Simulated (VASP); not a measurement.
Method: RPBE GGA, VASP's PBE PAW potentials (set 64) (plane waves; VASP).

A VASP calculation is set up with these files.

**INCAR**
```
SYSTEM = TaC
PREC = Accurate
ENCUT = 520
EDIFF = 1E-7
NELM = 100
ALGO = Normal
LREAL = .FALSE.
LASPH = .TRUE.
ISMEAR = -5
GGA = RP
LMAXMIX = 6
LWAVE = .FALSE.
LCHARG = .TRUE.
LORBIT = 11
NEDOS = 601
ISIF = 2
```

POSCAR:
```
TaC
1
   -0.0000000000     2.2487817585     2.2487817585
    2.2487817585     0.0000000000     2.2487817585
    2.2487817585     2.2487817585    -0.0000000000
Ta C
1 1
Direct
  0.0000000000   0.0000000000   0.0000000000
  0.5000000000   0.5000000000   0.5000000000
```

### KPOINTS
```
Regular mesh
0
gamma
  16 16 16
0 0 0
```

POTCAR, in this order: Ta_pv C (PBE.64 set). Program: vasp_std.

What VASP printed:

### OUTCAR
```
 ion  position               nearest neighbor table
   1  0.000  0.000  0.000-   2 2.25   2 2.25   2 2.25   2 2.25   2 2.25   2 2.25
   2  0.500  0.500  0.500-   1 2.25   1 2.25   1 2.25   1 2.25   1 2.25   1 2.25
  LATTYP: Found a face centered cubic cell.
 ALAT       =     4.4975635170
 Subroutine PRICEL returns:
 Original cell was already a primitive cell.
 Subroutine GETGRP returns: Found 48 space group operations
The static configuration has the point symmetry O_h .
The dynamic configuration has the point symmetry O_h .
 Subroutine INISYM returns: Found 48 space group operations
 Subroutine IBZKPT returns following result:
 Found    145 irreducible k-points:

 Following reciprocal coordinates:
            Coordinates               Weight
  0.000000  0.000000  0.000000      1.000000
  0.062500  0.000000  0.000000      8.000000
  0.125000  0.000000  0.000000      8.000000
  0.187500  0.000000  0.000000      8.000000
  0.250000  0.000000  0.000000      8.000000
  0.312500  0.000000  0.000000      8.000000
  0.375000  0.000000  0.000000      8.000000
  0.437500  0.000000  0.000000      8.000000
  0.500000  0.000000  0.000000      4.000000
...
```

OSZICAR:
```
       N       E                     dE             d eps       ncg     rms          rms(c)
DAV:   1     0.795604108086E+02    0.79560E+02   -0.83562E+03  3190   0.133E+03
DAV:   2    -0.211987186466E+02   -0.10076E+03   -0.96638E+02  3612   0.320E+02
DAV:   3    -0.245690387396E+02   -0.33703E+01   -0.33043E+01  4149   0.515E+01
DAV:   4    -0.246228454527E+02   -0.53807E-01   -0.53266E-01  3773   0.581E+00
DAV:   5    -0.246238294135E+02   -0.98396E-03   -0.96327E-03  4148   0.605E-01    0.238E+01
DAV:   6    -0.212856576531E+02    0.33382E+01   -0.15924E+01  3493   0.314E+01    0.908E+00
DAV:   7    -0.212387578588E+02    0.46900E-01   -0.32798E-01  3577   0.517E+00    0.553E+00
DAV:   8    -0.212177396821E+02    0.21018E-01   -0.70652E-02  3447   0.263E+00    0.395E-01
DAV:   9    -0.212164314491E+02    0.13082E-02   -0.11775E-02  3641   0.718E-01    0.202E-01
DAV:  10    -0.212162175784E+02    0.21387E-03   -0.18829E-03  3615   0.395E-01    0.308E-02
DAV:  11    -0.212162038845E+02    0.13694E-04   -0.57800E-05  3768   0.880E-02    0.204E-02
DAV:  12    -0.212161983215E+02    0.55630E-05   -0.87463E-06  3763   0.306E-02    0.852E-03
DAV:  13    -0.212161981520E+02    0.16952E-06   -0.36715E-07  3475   0.740E-03    0.651E-04
DAV:  14    -0.212161981551E+02   -0.30991E-08   -0.56588E-09  1757   0.994E-04
   1 F= -.21216198E+02 E0= -.21216198E+02  d E =0.000000E+00
```

File OUTCAR:
```
------------------------ aborting loop because EDIFF is reached ----------------------------------------
  FORCE on cell =-STRESS in cart. coord.  units (eV):
  Direction    XX          YY          ZZ          XY          YZ          ZX
  --------------------------------------------------------------------------------------
  Total        0.0060088      0.0060088      0.0060088      0.0000000     -0.0000000      0.0000000
  in kB        0.4232780      0.4232780      0.4232780      0.0000000     -0.0000000      0.0000000
  external PRESSURE =       0.4232780 kB  Pullay stress =       0.0000000 kB
  volume of cell :       22.74
      direct lattice vectors                 reciprocal lattice vectors
     0.000000000  2.248781758  2.248781758    -0.222342608  0.222342608  0.222342608
     2.248781758  0.000000000  2.248781758     0.222342608 -0.222342608  0.222342608
     2.248781758  2.248781758  0.000000000     0.222342608  0.222342608 -0.222342608
  FREE ENERGIE OF THE ION-ELECTRON SYSTEM (eV)
  ---------------------------------------------------
  free  energy   TOTEN  =       -21.2161981551 eV

  energy  without entropy=      -21.2161981551  energy(sigma->0) =      -21.21619816

 total charge

# of ion       s       p       d       tot
------------------------------------------
    1        0.296   6.257   2.341   8.894
    2        0.869   1.562   0.000   2.430
--------------------------------------------------
tot          1.165   7.818   2.341  11.324
```
(Selected blocks of OUTCAR.)

For a metal the tetrahedron method with Blöchl corrections gives inexact stress and forces.

The compound is TaC in the rock salt structure. It was relaxed first. The electron count is odd and the run is not spin-polarised, which forces a metal.
